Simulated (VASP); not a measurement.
# Ni5C2 in VASP: a series of runs

One slab, Ni5C2, is run at these levels: LDA, PBE, PBE+D3(BJ), PBE+D4, PBE+TS; tasks: single point.

Program: VASP 6.6.1. These are calculated values, not measurements. Logs are shortened: lines on timing, memory, paths and dates and some standing lists are left out, and cuts for length are marked.

### 1 The slab as given

The cell holds a slab with vacuum, 7 atoms: a = 2.492 Å, b = 2.492 Å, c = 23.836 Å, α = 90.00°, β = 90.00°, γ = 120.00°.

The cell was built by a generator and needn't be a form met in nature.

### 2 Single point, LDA, collinear spin, ferromagnetic start

INCAR

```
SYSTEM = Ni5C2
PREC     = Accurate       ! precision mode
ENCUT    = 520            ! plane-wave cutoff, eV
EDIFF    = 1E-7           ! SCF threshold, eV
ISMEAR   = -1             ! smearing method
SIGMA    = 0.05           ! smearing width, eV
LREAL    = .False.        ! projectors in reciprocal space
LASPH    = .True.         ! aspherical terms in the spheres
NELM     = 150            ! most SCF steps
ALGO     = Normal         ! electronic algorithm
ISIF     = 2              ! what is computed and relaxed
LWAVE    = .False.        ! write WAVECAR
LCHARG   = .False.        ! write CHGCAR
ISPIN    = 2              ! spin polarisation
MAGMOM   = 1 1 1 1 1 0 0  ! initial moments
LORBIT   = 11             ! projections on sites
LMAXMIX  = 4              ! l up to which the mixer works
```

KPOINTS

```
Automatic mesh
0
Gamma
  12 12 1
  0 0 0
```

POSCAR

```
Ni5C2
1.0
    2.4920000000      0.0000000000      0.0000000000
   -1.2460000000      2.1581353062      0.0000000000
    0.0000000000      0.0000000000     23.8360000000
Ni C
5 2
Direct
    0.0000000000      0.0000000000      0.2726967612
    0.3333333333      0.6666666667      0.3580298708
    0.6666666667      0.3333333333      0.4433629804
    0.0000000000      0.0000000000      0.5286960899
    0.3333333333      0.6666666667      0.6140291995
    0.3333333333      0.6666666667      0.7273032388
    0.6666666667      0.3333333333      0.7273032388
```

Potentials or basis: VASP PAW LDA potentials, release 64 (Ni, C).

Run with:

```bash
$ cat potpaw_LDA.64/Ni/POTCAR potpaw_LDA.64/C/POTCAR > POTCAR
$ mpirun -np 1 vasp_std > vasp.out
```

OUTCAR:

```text
SYSTEM = Ni5C2
   PREC = Accurate
   ENCUT = 520
   EDIFF = 1E-7
   ISMEAR = -1
   LREAL = .False.
   LASPH = .True.
   NELM = 150
   ISIF = 2
   ISPIN = 2
   LORBIT = 11

 ion  position               nearest neighbor table
   1  0.000  0.000  0.273-   2 2.49   2 2.49   2 2.49
   2  0.333  0.667  0.358-   3 2.49   1 2.49   3 2.49   1 2.49   1 2.49   3 2.49
   3  0.667  0.333  0.443-   4 2.49   4 2.49   4 2.49   2 2.49   2 2.49   2 2.49
   4  0.000  0.000  0.529-   3 2.49   3 2.49   3 2.49   5 2.49   5 2.49   5 2.49
   5  0.333  0.667  0.614-   4 2.49   4 2.49   4 2.49
   6  0.333  0.667  0.727-   7 1.44   7 1.44   7 1.44
   7  0.667  0.333  0.727-   6 1.44   6 1.44   6 1.44

  LATTYP: Found a hexagonal cell.
 ALAT       =     2.4920000000
 C/A-ratio  =     9.5650080257

  Lattice vectors:

 A1 = (   2.4920000000,   0.0000000000,   0.0000000000)
 A2 = (  -1.2460000000,   2.1581353062,   0.0000000000)
 A3 = (   0.0000000000,   0.0000000000,  23.8360000000)

Analysis of symmetry for initial positions (statically):
=====================================================================
 Subroutine PRICEL returns:
 Original cell was already a primitive cell.

 Routine SETGRP: Setting up the symmetry group for a
 hexagonal supercell.

 Subroutine GETGRP returns: Found  6 space group operations
 (whereof  6 operations were pure point group operations)
 out of a pool of 24 trial point group operations.

The static configuration has the point symmetry C_3v.

Analysis of symmetry for dynamics (positions and initial velocities):
=====================================================================
 Subroutine PRICEL returns:
 Original cell was already a primitive cell.

 Routine SETGRP: Setting up the symmetry group for a
 hexagonal supercell.

 Subroutine GETGRP returns: Found  6 space group operations
 (whereof  6 operations were pure point group operations)
 out of a pool of 24 trial point group operations.

The dynamic configuration has the point symmetry C_3v.

Analysis of structural, dynamic, and magnetic symmetry:
=====================================================================
 Subroutine PRICEL returns:
 Original cell was already a primitive cell.

 Routine SETGRP: Setting up the symmetry group for a
 hexagonal supercell.

 Subroutine GETGRP returns: Found  6 space group operations
 (whereof  6 operations were pure point group operations)
 out of a pool of 24 trial point group operations.

The overall configuration has the point symmetry C_3v.

 Subroutine INISYM returns: Found  6 space group operations
 (whereof  6 operations are pure point group operations),
 and found     1 'primitive' translations

----------------------------------------------------------------------------------------

                                     Primitive cell

  volume of cell :     128.1918

  direct lattice vectors                    reciprocal lattice vectors
     2.492000000  0.000000000  0.000000000     0.401284109  0.231681488  0.000000000
    -1.246000000  2.158135306  0.000000000     0.000000000  0.463362977  0.000000000
     0.000000000  0.000000000 23.836000000     0.000000000  0.000000000  0.041953348

  length of vectors
     2.492000000  2.492000000 23.836000000     0.463362977  0.463362977  0.041953348

  position of ions in fractional coordinates (direct lattice)
     0.000000000  0.000000000  0.272696761
     0.333333333  0.666666667  0.358029871
     0.666666667  0.333333333  0.443362980
     0.000000000  0.000000000  0.528696090
     0.333333333  0.666666667  0.614029200
     0.333333333  0.666666667  0.727303239
     0.666666667  0.333333333  0.727303239

  ion indices of the primitive-cell ions
   primitive index   ion index
                 1           1
                 2           2
                 3           3
                 4           4
                 5           5
                 6           6
                 7           7

[... 30 lines left out ...]
  0.166667  0.000000  0.000000      6.000000
  0.250000  0.000000  0.000000      6.000000
  0.333333  0.000000  0.000000      6.000000
  0.416667  0.000000  0.000000      6.000000
[... 11 lines left out ...]
  0.333333  0.250000  0.000000     12.000000
  0.333333  0.333333  0.000000      2.000000
   k-points           NKPTS =     19   k-points in BZ     NKDIM =     19   number of bands    NBANDS=     37
   number of dos      NEDOS =    301   number of ions     NIONS =      7
   total plane-waves  NPLWV =  72000
   dimension x,y,z NGX =    20 NGY =   20 NGZ =  180
   dimension x,y,z NGXF=    40 NGYF=   40 NGZF=  360
   ions per type =               5   2
   NGX,Y,Z   is equivalent  to a cutoff of  13.34, 13.34, 12.55 a.u.
   NGXF,Y,Z  is equivalent  to a cutoff of  26.68, 26.68, 25.11 a.u.
 SYSTEM =  Ni5C2
   PREC   = accura    normal or accurate (medium, high low for compatibility)
   ISTART =      0    job   : 0-new  1-cont  2-samecut
   ICHARG =      2    charge: 1-file 2-atom 10-const
   ISPIN  =      2    spin polarized calculation?
   LNONCOLLINEAR =      F non collinear calculations
   LSORBIT =      F    spin-orbit coupling
   LASPH  =      T    aspherical Exc in radial PAW
   ENCUT  =  520.0 eV  38.22 Ry    6.18 a.u.   4.63  4.63 44.32*2*pi/ulx,y,z
   NELM   =    150;   NELMIN=  2; NELMDL= -5     # of ELM steps
   EDIFF  = 0.1E-06   stopping-criterion for ELM
   LREAL  =      F    real-space projection
   EDIFFG = 0.1E-05   stopping-criterion for IOM
   NSW    =      0    number of steps for IOM
   IBRION =     -1    ionic relax: 0-MD 1-quasi-New 2-CG
   NFREE  =      0    steps in history (QN), initial steepest desc. (CG)
   ISIF   =      2    stress and relaxation
   ISYM   =      2    0-nonsym 1-usesym 2-fastsym
   POTIM  = 0.5000    time-step for ionic-motion
   TEBEG  =    0.0;   TEEND  =   0.0 temperature during run
   PSTRESS=    0.0 pullay stress
   NELECT =      58.0000    total number of electrons
   NUPDOWN=      -1.0000    fix difference up-down
   EMIN   =  10.00;   EMAX   =-10.00  energy-range for DOS
   EFERMI =   0.00;   METHOD = LEGACY
   ISMEAR =    -1;   SIGMA  =   0.05  broadening in eV -4-tet -1-fermi 0-gaus
   EFERMI_NEDOS =   21; number of points for ismear=-14 and -15
   IALGO  =     38    algorithm
   IMIX   =      4    mixing-type and parameters
     AMIX     =   0.40;   BMIX     =  1.00
     AMIX_MAG =   1.60;   BMIX_MAG =  1.00
  volume/ion in A,a.u.               =      18.31       123.58
  Fermi-wavevector in a.u.,A,eV,Ry     =   1.256794  2.374996 21.490830  1.579531
  Thomas-Fermi vector in A             =   2.390485
   LORBIT       =     11    0 simple, 1 ext, 2 COOP (PROOUT), +10 PAW based schemes
   GGA     = CA    functional components
   LHFCALC =     F    Hartree Fock is set to
   AEXX    =    0.0000 exact exchange contribution
   IVDW    =     0    specifies the selected vdW correction
   LEPSILON=     F    determine dielectric tensor
   LRPA    =     F    only Hartree local field effects (RPA)
 spin polarized calculation
  energy-cutoff  :      520.00
  volume of cell :      128.19
 maximum number of plane-waves:      3486
 NGX is ok and might be reduce to    20
   NGX =  9   NGY =  9   NGZ = 89

 number of electron      57.9999999 magnetization       3.1886537

 Free energy of the ion-electron system (eV)
  ---------------------------------------------------
  ext. energy  EPLUGINS =         0.00000000
  ---------------------------------------------------
  free energy    TOTEN  =       -51.21503407 eV

  energy without entropy =      -51.12697256  energy(sigma->0) =      -51.17100331

 E-fermi :   2.3638     XC(G=0):  -7.9047

 val. band max:        2.3613783991   @ k =   0.0833   0.0000   0.0000
 cond. band min:       2.3807666976   @ k =   0.3333   0.3333   0.0000
 fundamental gap:      0.0193882985
 Fermi energy:         2.3638346346

 spin component 1

 k-point     1 :       0.0000    0.0000    0.0000
  band No.  band energies     occupation
      1     -17.0910      1.00000
      2      -6.3559      1.00000
      3      -5.9900      1.00000
      4      -5.1717      1.00000
      5      -3.8817      1.00000
      6      -2.7407      1.00000
[... 749 lines left out ...]
     36       8.2371      0.00000
     37       9.3044      0.00000
 Fermi energy:         2.3638346346

 spin component 2

 k-point     1 :       0.0000    0.0000    0.0000
  band No.  band energies     occupation
      1     -17.0874      1.00000
      2      -6.3187      1.00000
      3      -5.9652      1.00000
      4      -5.1276      1.00000
      5      -3.8062      1.00000
      6      -2.5425      1.00000
[... 749 lines left out ...]
     36       8.4864      0.00000
     37       9.5678      0.00000

------------------------ aborting loop because EDIFF is reached ----------------------------------------

  FORCE on cell =-STRESS in cart. coord.  units (eV):
  Direction    XX          YY          ZZ          XY          YZ          ZX
  --------------------------------------------------------------------------------------
  -------------------------------------------------------------------------------------
  Total       -9.2795932     -9.2795932     -5.8759618      0.0000000      0.0000000      0.0000000
  in kB     -115.9790198   -115.9790198    -73.4394582      0.0000000      0.0000000      0.0000000
  external PRESSURE =    -101.7991659 kB  Pullay stress =       0.0000000 kB

 VOLUME and BASIS-vectors are now :
 -----------------------------------------------------------------------------
  energy-cutoff  :      520.00
  volume of cell :      128.19
      direct lattice vectors                 reciprocal lattice vectors
     2.492000000  0.000000000  0.000000000     0.401284109  0.231681488  0.000000000
    -1.246000000  2.158135306  0.000000000     0.000000000  0.463362977  0.000000000
     0.000000000  0.000000000 23.836000000     0.000000000  0.000000000  0.041953348

 POSITION                                       TOTAL-FORCE (eV/Angst)
 -----------------------------------------------------------------------------------
      0.00000      0.00000      6.50000        -0.000000      0.000000      0.725660
     -0.00000      1.43876      8.53400        -0.000000      0.000000     -0.121532
      1.24600      0.71938     10.56800         0.000000     -0.000000      0.019418
      0.00000      0.00000     12.60200        -0.000000      0.000000      0.091134
     -0.00000      1.43876     14.63600        -0.000000     -0.000000     -0.556558
     -0.00000      1.43876     17.33600         0.000000      0.000000     -0.175053
      1.24600      0.71938     17.33600         0.000000      0.000000      0.016931
 -----------------------------------------------------------------------------------
    total drift:                                0.000000     -0.000000     -0.000120

  FREE ENERGIE OF THE ION-ELECTRON SYSTEM (eV)
  ---------------------------------------------------
  free  energy   TOTEN  =       -51.2150340723 eV

  energy  without entropy=      -51.1269725563  energy(sigma->0) =      -51.17100331

 total charge

# of ion       s       p       d       tot
------------------------------------------
    1        0.489   0.375   8.313   9.177
    2        0.492   0.489   8.321   9.302
    3        0.499   0.492   8.319   9.310
    4        0.492   0.490   8.319   9.301
    5        0.483   0.388   8.340   9.211
    6        0.845   1.762   0.000   2.607
    7        0.847   1.753   0.000   2.600
--------------------------------------------------
tot          4.147   5.749  41.612  51.508

 magnetization (x)

# of ion       s       p       d       tot
------------------------------------------
    1       -0.002  -0.016   0.657   0.639
    2       -0.006  -0.018   0.688   0.663
    3       -0.003  -0.018   0.656   0.635
    4       -0.006  -0.018   0.687   0.664
    5       -0.001  -0.016   0.629   0.612
    6       -0.000  -0.003   0.000  -0.003
    7        0.000   0.007   0.000   0.007
--------------------------------------------------
tot         -0.019  -0.082   3.317   3.217
```

It took 11 min on 1 thread of Intel Xeon Platinum 8488C (Sapphire Rapids), shared host; peak memory 0.29 GiB.

Results:

```yaml
Free_energy: -51.2150 eV
Largest_force: 0.726 eV/Å
Band_gap_on_the_k_mesh: none (metal or under the smearing width)
Net_moment: 3.19 μB per cell
Site_moments: Ni +0.64, +0.66, +0.61; C -0.00, +0.01 μB
Valence_electrons_inside_the_program's_atomic_spheres: Ni 9.18, 9.30, 9.31, 9.21; C 2.61, 2.60
```

Forces on the atoms (eV/Å):
```
Ni   0.000  0.000  0.726
Ni   0.000  0.000 -0.122
Ni   0.000  0.000  0.019
Ni   0.000  0.000  0.091
Ni   0.000  0.000 -0.557
C    0.000  0.000 -0.175
C    0.000  0.000  0.017
```

### 3 Single point, PBE, collinear spin, ferromagnetic start

INCAR, as its differences from that of step 2:

```diff
@@ -17 +17,2 @@
 LMAXMIX  = 4              ! l up to which the mixer works
+GGA      = PE             ! functional
```

KPOINTS is that of step 2.

POSCAR is that of step 2.

Potentials or basis: VASP PAW PBE potentials, release 64 (Ni, C).

Run with:

```bash
$ cat potpaw_PBE.64/Ni/POTCAR potpaw_PBE.64/C/POTCAR > POTCAR
$ mpirun -np 1 vasp_std > vasp.out
```

OUTCAR:

```text
SYSTEM = Ni5C2
   PREC = Accurate
   ENCUT = 520
   EDIFF = 1E-7
   ISMEAR = -1
   LREAL = .False.
   LASPH = .True.
   NELM = 150
   ISIF = 2
   ISPIN = 2
   LORBIT = 11
   GGA = PE

 ion  position               nearest neighbor table
   1  0.000  0.000  0.273-   2 2.49   2 2.49   2 2.49
   2  0.333  0.667  0.358-   3 2.49   1 2.49   3 2.49   1 2.49   1 2.49   3 2.49
   3  0.667  0.333  0.443-   4 2.49   4 2.49   4 2.49   2 2.49   2 2.49   2 2.49
   4  0.000  0.000  0.529-   3 2.49   3 2.49   3 2.49   5 2.49   5 2.49   5 2.49
   5  0.333  0.667  0.614-   4 2.49   4 2.49   4 2.49
   6  0.333  0.667  0.727-   7 1.44   7 1.44   7 1.44
   7  0.667  0.333  0.727-   6 1.44   6 1.44   6 1.44

[... 1757 lines left out ...]
     -0.00000      1.43876      8.53400         0.000000     -0.000000     -0.134483
      1.24600      0.71938     10.56800         0.000000     -0.000000      0.018639
      0.00000      0.00000     12.60200        -0.000000      0.000000      0.101606
     -0.00000      1.43876     14.63600         0.000000      0.000000     -0.229095
     -0.00000      1.43876     17.33600        -0.000000      0.000000     -0.036455
      1.24600      0.71938     17.33600        -0.000000      0.000000      0.104408
 -----------------------------------------------------------------------------------
    total drift:                                0.000001     -0.000001      0.000049

  FREE ENERGIE OF THE ION-ELECTRON SYSTEM (eV)
  ---------------------------------------------------
  free  energy   TOTEN  =       -44.4721221387 eV

  energy  without entropy=      -44.3956745944  energy(sigma->0) =      -44.43389837

 total charge

# of ion       s       p       d       tot
------------------------------------------
    1        0.488   0.378   8.299   9.165
    2        0.492   0.491   8.308   9.291
    3        0.498   0.495   8.306   9.299
    4        0.491   0.493   8.306   9.290
    5        0.482   0.390   8.328   9.200
    6        0.854   1.760   0.000   2.614
    7        0.857   1.749   0.000   2.606
--------------------------------------------------
tot          4.162   5.757  41.547  51.466

 magnetization (x)

# of ion       s       p       d       tot
------------------------------------------
    1       -0.003  -0.023   0.735   0.709
    2       -0.006  -0.026   0.748   0.716
    3       -0.005  -0.025   0.717   0.687
    4       -0.006  -0.025   0.748   0.717
    5       -0.002  -0.022   0.700   0.676
    6       -0.000  -0.006   0.000  -0.007
    7        0.001   0.009   0.000   0.010
--------------------------------------------------
tot         -0.022  -0.117   3.647   3.508
```

Wall time 12 min (1 thread of Intel Xeon Platinum 8488C (Sapphire Rapids), shared host); peak memory 0.37 GiB.

What came out:

```yaml
Free_energy: -44.4721 eV
Largest_force: 0.229 eV/Å
Band_gap_on_the_k_mesh: none (metal or under the smearing width)
Net_moment: 3.44 μB per cell
Site_moments: Ni +0.71, +0.72, +0.69, +0.68; C -0.01, +0.01 μB
Valence_electrons_inside_the_program's_atomic_spheres: Ni 9.16, 9.29, 9.30, 9.20; C 2.61
```

Forces on the atoms (eV/Å):
```
Ni   0.000  0.000  0.175
Ni   0.000  0.000 -0.134
Ni   0.000  0.000  0.019
Ni   0.000  0.000  0.102
Ni   0.000  0.000 -0.229
C    0.000  0.000 -0.036
C    0.000  0.000  0.104
```

Levels at points of the mesh, in eV from the Fermi level:
Spin up:
```tsv
k point	band 29	band 30	band 31	band 32	band 33	band 34
(0.00, 0.00, 0.00)	-1.03	-0.74	-0.74	-0.65	-0.65	-0.22
(0.50, 0.00, 0.00)	-0.43	0.20	0.99	1.73	2.30	2.56
```
Spin down:
```tsv
k point	band 22	band 23	band 24	band 25	band 26	band 27	band 28	band 29	band 30	band 31
(0.00, 0.00, 0.00)	-1.32	-1.32	-0.67	-0.67	-0.57	-0.57	-0.35	-0.35	-0.09	-0.03
(0.50, 0.00, 0.00)	-0.21	0.02	0.17	0.21	0.22	0.32	0.36	0.43	0.45	1.22
```

(Continued in part 2 of 2.)
